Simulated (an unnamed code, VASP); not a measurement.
# TiSe2 in two plane-wave programs, part 3 of 3

Aim: how closely do two programs agree when they are given the same cell, functional and k mesh? The cell is taken from a series of runs on this material, whose earlier steps may have relaxed, scaled, displaced or heated it; both programs get it as it stands.

VASP 6.6.1 and the unnamed code.

So far: The starting structure; the unnamed code: zone-centre phonons, PBE, pair 1; VASP: zone-centre phonons, PBE, pair 1; Side by side.

### 5. VASP: zone-centre phonons, PBE, pair 2

Level of this step: PBE, no spin polarisation; plane waves and PAW (Ti_sv, Se) (VASP).

Second derivatives magnify differences that forces hide, and they need a tight electronic threshold.

File INCAR:

```
SYSTEM = TiSe2
PREC = Accurate
ENCUT = 500
EDIFF = 1E-08
NELM = 120
ISMEAR = 0
SIGMA = 0.01
LREAL = .FALSE.
ALGO = Normal
GGA = PE
NBANDS = 18
LASPH = .TRUE.
LORBIT = 11
LWAVE = .FALSE.
LCHARG = .FALSE.
ISIF = 2
IBRION = 8
GGA_COMPAT = .FALSE.
EFERMI = MIDGAP
NELMDL = -8
KPAR = 2
```

File POSCAR:

```
TiSe2
1.0
    3.4935676251      0.0000000000      0.0000000000
   -1.7467838126      2.9347527638      0.0000000000
    0.0000000000      0.0000000000     30.4600000000
Ti Se
1 2
Direct
    0.3312085592      0.6624171184      0.3282994091
    0.6677290537      0.3354581074      0.3818675612
    0.6677290537      0.3354581074      0.2747312570
```

File KPOINTS:

```
Automatic mesh
0
Gamma
9 9 1
0 0 0
```

The projector-augmented-wave data sets are Ti_sv and Se (PBE family, release 64).

Run with:

```sh
$ mpirun -np 2 vasp_std
```

Numbers of over 12 decimals in the logs are rounded to 6 here.

What it wrote:

```text
[... set-up lines as in an earlier step ...]
 entering main loop
       N       E                     dE             d eps       ncg     rms          rms(c)
DAV:   1     0.169894586107E+03    0.16989E+03   -0.10312E+04  1108   0.964E+02
DAV:   2     0.460506771408E+01   -0.16529E+03   -0.16137E+03  1214   0.234E+02
DAV:   3    -0.195251686546E+02   -0.24130E+02   -0.23927E+02  1570   0.836E+01
DAV:   4    -0.206564963093E+02   -0.11313E+01   -0.11281E+01  1214   0.175E+01
[...]
DAV:  29    -0.178186921594E+02   -0.60289E-07    0.78072E-10   664   0.829E-05    0.152E-05
DAV:  30    -0.178186921722E+02   -0.12819E-07    0.10585E-09   548   0.412E-05    0.690E-06
DAV:  31    -0.178186921758E+02   -0.35725E-08    0.11129E-09   512   0.217E-05
   1 F= -.17818692E+02 E0= -.17818692E+02  d E =-.368418-137
 Linear response reoptimize wavefunctions to high precision
DAV:   1    -0.178186921765E+02   -0.75443E-09    0.11341E-09   594   0.114E-05
DAV:   2    -0.178186921765E+02    0.10914E-10    0.11382E-09   534   0.463E-06
[...]
RMM:  14    -0.747759798860E-01    0.72351E-07   -0.11498E-07  2381   0.105E-04    0.563E-06
RMM:  15    -0.747760049176E-01   -0.25032E-07   -0.31845E-08  2329   0.621E-05    0.421E-06
RMM:  16    -0.747760003860E-01    0.45315E-08   -0.15454E-08  2376   0.353E-05    0.193E-06
 first order change of Fermi-energy   0.59511E+00
 force on displaced ion       2 direction 2 :   0.000  -2.101  -0.186
 Linear response progress:
  Degree of freedom:   6/  6
       N       E                     dE             d eps       ncg     rms          rms(c)
RMM:   1    -0.130306917399E+00   -0.13031E+00    0.10275E-02  2167   0.158E+00
RMM:   2    -0.124760692541E+00    0.55462E-02   -0.48229E-03  1815   0.366E-01    0.128E-01
RMM:   3    -0.124941347452E+00   -0.18065E-03   -0.98202E-04  1746   0.220E-01    0.125E-01
RMM:   4    -0.124850700808E+00    0.90647E-04   -0.46626E-04  1800   0.162E-01    0.570E-02
[...]
RMM:  15    -0.124988150308E+00   -0.17342E-06    0.24864E-07  2285   0.179E-04    0.447E-05
RMM:  16    -0.124988273007E+00   -0.12270E-06    0.44107E-08  2144   0.141E-04    0.129E-05
RMM:  17    -0.124988273611E+00   -0.60322E-09    0.95775E-08  2240   0.819E-05    0.271E-05
 first order change of Fermi-energy   0.85368E+00
 force on displaced ion       2 direction 3 :   0.000  -0.147  -9.855
 Linear response finished
```

Hardware: 2 MPI ranks of AMD EPYC 7R43 (Zen 3), shared host.

From OUTCAR (step 5):

```text
  Total        0.5786339      1.5592199      0.0654713     -0.0000000      0.0000000      0.0000000
  in kB        2.9685469      7.9992151      0.3358854     -0.0000000      0.0000000      0.0000000
  external PRESSURE =       3.7678825 kB  Pullay stress =       0.0000000 kB

 POSITION                                       TOTAL-FORCE (eV/Angst)
 -----------------------------------------------------------------------------------
     -0.00000      1.94403     10.00000         0.000000     -0.002073      0.000000
      1.74678      0.98449     11.63169        -0.000000      0.001036      0.023610
      1.74678      0.98449      8.36831        -0.000000      0.001036     -0.023610
 -----------------------------------------------------------------------------------
    total drift:                                0.000000      0.000076     -0.000003

[... 1 part as in an earlier step ...]

[... 1 further part left out ...]
```

### 6. The unnamed code: zone-centre phonons, PBE, pair 2

The same cell, functional and mesh now go to the unnamed code, which takes its cutoff from its data sets.

The cell is taken from a series of runs on this material, whose earlier steps may have relaxed, scaled, displaced or heated it; both programs get it as it stands.

File input.yaml:

```yaml
crystal:
  lattice:
    - [3.4935676251, 0.0, 0.0]
    - [-1.7467838126, 2.9347527638, 0.0]
    - [0.0, 0.0, 30.46]
  atoms:
    - { symbol: Ti, position: [0.3312085592, 0.6624171184, 0.3282994091] }
    - { symbol: Se, position: [0.6677290537, 0.3354581074, 0.3818675612] }
    - { symbol: Se, position: [0.6677290537, 0.3354581074, 0.274731257] }
  periodic: [true, true, false]
kpoints:
  mp_grid: { grid: [9, 9, 1] }
hamiltonian:
  xc: pbe
  pseudopotentials: { kind: paw, paw: { folder: soft_1 } }
scf:
  occupations: { method: fixed }
output:
  eigenvalues: true
phonons:
  method: dfpt
```

Run with:

```sh
$ dft run input.yaml --threads 4 --pin off --max-ram 16384MiB --backend cpu --events-out ev --progress --plain --runs-dir out
```

What it wrote:

```text
[...]
Crystal: 3 atoms, lattice volume = 312.299 Å³
Basis set: ecut = 420 eV, 6101 PW (Γ), exchange–correlation on 48×48×432 points (8 copies of the dense FFT grid, shifted against one another)
Bands: 27, of which v1, the nominal top of the filled ones, is band 22 counted from 1 (21 counted from 0)
Symmetry: 4 space group operations
[...]
k-point 2: bands = [... 18 lower, -7.6872, -6.8486, -6.7454, -6.4406, -5.0834, -3.3670, -3.3656, -3.2164, ... 1 higher]
  k-point 24: bands = [... 18 lower, -8.8352, -7.7919, -7.6203, -6.5316, -5.1869, -3.5673, -3.4866, -2.9523, ... 1 higher]
[...]
ASR residual: 1.098e-4 → 0.000e0 eV/Å²; symmetrization residual: 9.774e-6 eV/Å²
[...]
ASR residual per site (eV/Å²): 1.10e-4 7.72e-5 7.69e-5
  Γ frequencies (cm⁻¹): 0.00 0.00 0.00 64.49 74.70 207.28 214.56 228.33 307.38
[...]
[key lines of the parts left out:]
SCF converged after 13 iterations
Free energy (F): -13440.830977 eV
Fermi energy:    -5.919965 eV
```

The job ended after 65 s (4 threads of Arm Neoverse V1, shared host; peak memory 1.2 GiB).

### 7. Comparison

What differs besides the data sets and the points named for the pairs above, as far as they apply: the data sets hold 44 valence electrons in the unnamed code (on its PAW soft_1 files) and 24 in VASP. Total energies have different zeros and are not compared.

The two programs side by side:

| quantity | unnamed code | VASP | difference |
| --- | --- | --- | --- |
| optical mode 1 (cm⁻¹) | 64.5 | 65.1 | -0.96 % |
| optical mode 2 (cm⁻¹) | 74.7 | 75.3 | -0.81 % |
| optical mode 3 (cm⁻¹) | 207.3 | 208.0 | -0.37 % |
| optical mode 4 (cm⁻¹) | 214.6 | 215.2 | -0.28 % |
| optical mode 5 (cm⁻¹) | 228.3 | 229.2 | -0.40 % |
| optical mode 6 (cm⁻¹) | 307.4 | 308.2 | -0.28 % |

Modes are paired by rising frequency, not by their patterns, so a pair may set unlike modes beside each other; they are those without the splitting of longitudinal modes. Where the cell holds vacuum, a pressure given here is an average over it and none of the material.

### 8. The unnamed code: zone-centre phonons, PBE, pair 3

Second derivatives magnify differences that forces hide, and they need a tight electronic threshold.

The cell is taken from a series of runs on this material, whose earlier steps may have relaxed, scaled, displaced or heated it; both programs get it as it stands.

input.yaml, the sections that differ from step 6:

```yaml
crystal:
  lattice:
    - [3.4586319488, 0.0, 0.0]
    - [-1.7293159744, 2.99526313, 0.0]
    - [0.0, 0.0, 30.46]
  atoms:
    - { symbol: Ti, position: [0.3333333333, 0.6666666667, 0.3282994091] }
    - { symbol: Se, position: [0.6666666667, 0.3333333333, 0.3817219925] }
    - { symbol: Se, position: [0.6666666667, 0.3333333333, 0.2748768257] }
  periodic: [true, true, false]
# kpoints, hamiltonian, scf, output, phonons: as in step 6
```

What it wrote:

```text
[...]
Crystal: 3 atoms, lattice volume = 315.551 Å³
Basis set: ecut = 420 eV, 6143 PW (Γ), exchange–correlation on 48×48×432 points (8 copies of the dense FFT grid, shifted against one another)
Bands: 27, of which v1, the nominal top of the filled ones, is band 22 counted from 1 (21 counted from 0)
Symmetry: 12 space group operations
[...]
k-point 2: bands = [... 18 lower, -7.7477, -6.7487, -6.6795, -6.4628, -5.1422, -3.4390, -3.3231, -3.2440, ... 1 higher]
  k-point 24: bands = [... 18 lower, -8.8230, -7.8147, -7.5976, -6.4818, -5.2660, -3.5676, -3.5167, -3.0372, ... 1 higher]
[...]
ASR residual: 1.266e-4 → 0.000e0 eV/Å²; symmetrization residual: 2.066e-5 eV/Å²
[...]
ASR residual per site (eV/Å²): 1.27e-4 7.66e-5 6.82e-5
  Γ frequencies (cm⁻¹): 0.00 0.00 0.00 68.18 68.18 213.12 222.49 222.49 303.75
[...]
[key lines of the parts left out:]
SCF converged after 12 iterations
Free energy (F): -13440.847472 eV
Fermi energy:    -6.071252 eV
```

Elapsed: 50 s, on 4 threads of Arm Neoverse V1, shared host; peak memory 1.2 GiB.

### 9. VASP: zone-centre phonons, PBE, pair 3

The same cell, functional and mesh now go to VASP, with its own data sets.

INCAR is that of step 5.

File POSCAR:

```
TiSe2
1.0
    3.4586319488      0.0000000000      0.0000000000
   -1.7293159744      2.9952631300      0.0000000000
    0.0000000000      0.0000000000     30.4600000000
Ti Se
1 2
Direct
    0.3333333333      0.6666666667      0.3282994091
    0.6666666666      0.3333333334      0.3817219925
    0.6666666666      0.3333333334      0.2748768257
```

KPOINTS is that of step 5.

Run with:

```sh
$ mpirun -np 2 vasp_std
```

What it wrote:

```text
[... set-up lines as in an earlier step ...]
 entering main loop
       N       E                     dE             d eps       ncg     rms          rms(c)
DAV:   1     0.167219337783E+03    0.16722E+03   -0.10380E+04   528   0.967E+02
DAV:   2     0.381105546992E+01   -0.16341E+03   -0.16110E+03   608   0.232E+02
DAV:   3    -0.197002215280E+02   -0.23511E+02   -0.23447E+02   770   0.821E+01
DAV:   4    -0.207368878497E+02   -0.10367E+01   -0.10333E+01   588   0.166E+01
[...]
DAV:  29    -0.178354366478E+02   -0.56940E-07    0.66899E-10   312   0.158E-04    0.430E-05
DAV:  30    -0.178354366699E+02   -0.22080E-07    0.93856E-10   266   0.122E-04    0.830E-06
DAV:  31    -0.178354366725E+02   -0.25589E-08    0.11391E-09   258   0.356E-05
   1 F= -.17835437E+02 E0= -.17835437E+02  d E =0.000000E+00
 Linear response reoptimize wavefunctions to high precision
DAV:   1    -0.178354366741E+02   -0.16839E-08    0.11693E-09   274   0.326E-05
DAV:   2    -0.178354366741E+02    0.50932E-10    0.11865E-09   256   0.956E-06
[...]
RMM:  13    -0.754101243039E-01    0.10276E-06    0.55946E-08  3891   0.218E-04    0.151E-05
RMM:  14    -0.754101424806E-01   -0.18177E-07    0.89791E-08  3961   0.122E-04    0.112E-05
RMM:  15    -0.754101459433E-01   -0.34626E-08   -0.16439E-08  3967   0.714E-05    0.668E-06
 first order change of Fermi-energy   0.64755E+00
 force on displaced ion       2 direction 1 :  -2.374   0.003   0.004
 Linear response progress:
  Degree of freedom:   4/  4
       N       E                     dE             d eps       ncg     rms          rms(c)
RMM:   1    -0.129449184389E+00   -0.12945E+00    0.12549E-02  1014   0.156E+00
RMM:   2    -0.124158706566E+00    0.52905E-02   -0.46559E-03   861   0.357E-01    0.127E-01
RMM:   3    -0.124336332249E+00   -0.17763E-03   -0.97407E-04   827   0.219E-01    0.125E-01
RMM:   4    -0.124239911212E+00    0.96421E-04   -0.44987E-04   842   0.161E-01    0.560E-02
[...]
RMM:  18    -0.124373198371E+00   -0.26469E-07    0.88025E-08  1050   0.476E-05    0.140E-05
RMM:  19    -0.124373219611E+00   -0.21240E-07   -0.32383E-08   983   0.366E-05    0.356E-06
RMM:  20    -0.124373221702E+00   -0.20907E-08   -0.18317E-08  1019   0.188E-05    0.211E-06
 first order change of Fermi-energy   0.85170E+00
 force on displaced ion       2 direction 3 :  -0.000   0.000  -9.752
 Linear response finished
```

OUTCAR, selected parts (step 9):

```text
  Total        0.7092936      0.7092936      0.0639992      0.0000000     -0.0000000      0.0000000
  in kB        3.6013673      3.6013673      0.3249497      0.0000000     -0.0000000      0.0000000
  external PRESSURE =       2.5092281 kB  Pullay stress =       0.0000000 kB

 POSITION                                       TOTAL-FORCE (eV/Angst)
 -----------------------------------------------------------------------------------
     -0.00000      1.99684     10.00000        -0.000000      0.000000      0.000000
      1.72932      0.99842     11.62725         0.000000     -0.000000      0.023199
      1.72932      0.99842      8.37275         0.000000     -0.000000     -0.023199
 -----------------------------------------------------------------------------------
    total drift:                                0.000001     -0.000001     -0.000006

[... 2 further parts left out ...]
```

### 10. Comparison

What differs besides the data sets and the points named for the pairs above, as far as they apply: the data sets hold 44 valence electrons in the unnamed code (on its PAW soft_1 files) and 24 in VASP. Total energies have different zeros and are not compared.

Compared:

| quantity | unnamed code | VASP | difference |
| --- | --- | --- | --- |
| optical mode 1 to 2 (cm⁻¹) | 68.2 | 68.8 | -0.89 % |
| optical mode 3 (cm⁻¹) | 213.1 | 213.6 | -0.22 % |
| optical mode 4 to 5 (cm⁻¹) | 222.5 | 223.7 | -0.52 % |
| optical mode 6 (cm⁻¹) | 303.8 | 304.7 | -0.32 % |

Modes are paired by rising frequency, not by their patterns, so a pair may set unlike modes beside each other; they are those without the splitting of longitudinal modes. Where the cell holds vacuum, a pressure given here is an average over it and none of the material.

### 11. Results

```json
{
  "r.m.s. difference of the optical zone-centre modes, each program's sorted by frequency (zone-centre phonons, PBE, pair 1)": "0.77 cm⁻¹",
  "difference in optical mode 1 (zone-centre phonons, PBE, pair 1)": "-0.8 %",
  "r.m.s. difference of the optical zone-centre modes, each program's sorted by frequency (zone-centre phonons, PBE, pair 2)": "0.74 cm⁻¹",
  "difference in optical mode 1 (zone-centre phonons, PBE, pair 2)": "-1.0 %",
  "r.m.s. difference of the optical zone-centre modes, each program's sorted by frequency (zone-centre phonons, PBE, pair 3)": "0.88 cm⁻¹",
  "difference in optical mode 1 to 2 (zone-centre phonons, PBE, pair 3)": "-0.9 %"
}
```

What this shows: The r.m.s. difference of the optical zone-centre modes, each program's sorted by frequency is 0.77 cm⁻¹ (zone-centre phonons, PBE, pair 1). The data sets hold unlike numbers of valence electrons (44 in the unnamed code and 24 in VASP), so part of the differences may come from the potentials. Among the rows given in per cent, the largest difference of the zone-centre phonons, PBE, pair 1 pair is in optical mode 1, -0.8 %. Among the rows given in per cent, the largest difference of the zone-centre phonons, PBE, pair 2 pair is in optical mode 1, -1.0 %. Among the rows given in per cent, the largest difference of the zone-centre phonons, PBE, pair 3 pair is in optical mode 1 to 2, -0.9 %. Such differences can come from data sets, numerical settings and the points named under the comparisons, not from the functional's error against experiment.

[Lines on the potential files, build, host, timing and source positions are cut from VASP's logs without a mark.]

[Logs are printed without paths, hosts, clocks, repeated set-up lines and the standing remarks that a program may print on its own settings, such as how far it seeks lower states.]

[Hosts, paths, dates, database ids (printed as entryN), source tags and the programs' standing remarks are cut or masked in the printed files.]

[VASP runs that did not converge can be left out without a line of their own.]
